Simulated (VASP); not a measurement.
Computed with PBE GGA, VASP's PBE PAW potentials (set 64) (plane waves; VASP 6.6.1).

The input files of a VASP run:

File POSCAR:
```
SnS2
11.80
  0.1546610169  -0.2678807627   0.0000000000
  0.1546610169   0.2678807627   0.0000000000
  0.0000000000   0.0000000000   0.5000000000
Sn S
1 2
Cartesian
  0.0000000000   0.0000000000   0.0000000000
  0.1546610169   0.0892937662   0.1250000000
  0.1546610169  -0.0892937662   0.3750000000
```

### KPOINTS
```
Automatic mesh
0
Gamma
8 8 4
0 0 0
```

INCAR:
```
ENCUT  =  520   # plane-wave cut-off (eV)
LCHARG  =  .False.
ISIF  =  2   # forces and stress, cell fixed
LREAL  =  .False.   # projection in real space or not
SIGMA  =  0.05   # width (eV)
PREC  =  Accurate
SYSTEM  =  SnS2
LWAVE  =  .False.
NELM  =  100   # most electronic steps
ALGO  =  Normal
EDIFF  =  1E-6
GGA  =  PE
LMAXMIX  =  4
ISMEAR  =  0   # Gaussian
LASPH  =  .True.   # aspherical one-centre terms
```

POTCAR, in this order: Sn_d S (PBE.64 set). Program: vasp_std.

Output of the run:

### OSZICAR
```
       N       E                     dE             d eps       ncg     rms          rms(c)
DAV:   1     0.203043194702E+03    0.20304E+03   -0.12911E+04  1201   0.184E+03
DAV:   2     0.766880864053E+01   -0.19537E+03   -0.19189E+03  1335   0.409E+02
DAV:   3    -0.130097604854E+02   -0.20679E+02   -0.20257E+02  1487   0.124E+02
DAV:   4    -0.136429987593E+02   -0.63324E+00   -0.63245E+00  1510   0.234E+01
DAV:   5    -0.136607601402E+02   -0.17761E-01   -0.17756E-01  1843   0.371E+00    0.876E+00
DAV:   6    -0.131815995729E+02    0.47916E+00   -0.11636E+00  1765   0.125E+01    0.635E+00
DAV:   7    -0.131565460261E+02    0.25054E-01   -0.30402E-01  1628   0.389E+00    0.202E+00
DAV:   8    -0.131558392125E+02    0.70681E-03   -0.28050E-02  1572   0.183E+00    0.667E-01
DAV:   9    -0.131562806925E+02   -0.44148E-03   -0.25586E-03  1557   0.421E-01    0.151E-01
DAV:  10    -0.131562714230E+02    0.92695E-05   -0.31642E-04  1725   0.162E-01    0.801E-02
DAV:  11    -0.131563258667E+02   -0.54444E-04   -0.83616E-05  1437   0.606E-02    0.190E-02
DAV:  12    -0.131563267714E+02   -0.90476E-06   -0.34897E-06  1602   0.148E-02
   1 F= -.13156327E+02 E0= -.13156327E+02  d E =-.799416E-14
```

**OUTCAR**
```
------------------------ aborting loop because EDIFF is reached ----------------------------------------
  FORCE on cell =-STRESS in cart. coord.  units (eV):
  Direction    XX          YY          ZZ          XY          YZ          ZX
  --------------------------------------------------------------------------------------
  Total        1.4064159      1.4064162      1.2278359      0.0000000     -0.0000000      0.0000000
  in kB       33.1021304     33.1021362     28.8989801      0.0000000     -0.0000000      0.0000000
  external PRESSURE =      31.7010822 kB  Pullay stress =       0.0000000 kB
  volume of cell :       68.07
      direct lattice vectors                 reciprocal lattice vectors
     1.825000000 -3.160993000  0.000000000     0.273972603 -0.158178142  0.000000000
     1.825000000  3.160993000  0.000000000     0.273972603  0.158178142  0.000000000
     0.000000000  0.000000000  5.900000000     0.000000000  0.000000000  0.169491525
  FREE ENERGIE OF THE ION-ELECTRON SYSTEM (eV)
  ---------------------------------------------------
  free  energy   TOTEN  =       -13.1563267714 eV

  energy  without entropy=      -13.1563267714  energy(sigma->0) =      -13.15632677
```
(Selected blocks of OUTCAR.)

The compound is SnS2 in the 1T layered structure. The cell was not relaxed at this level. The run is one of a series of settings (ENCUT = 520 against the base run), some of them coarse on purpose.
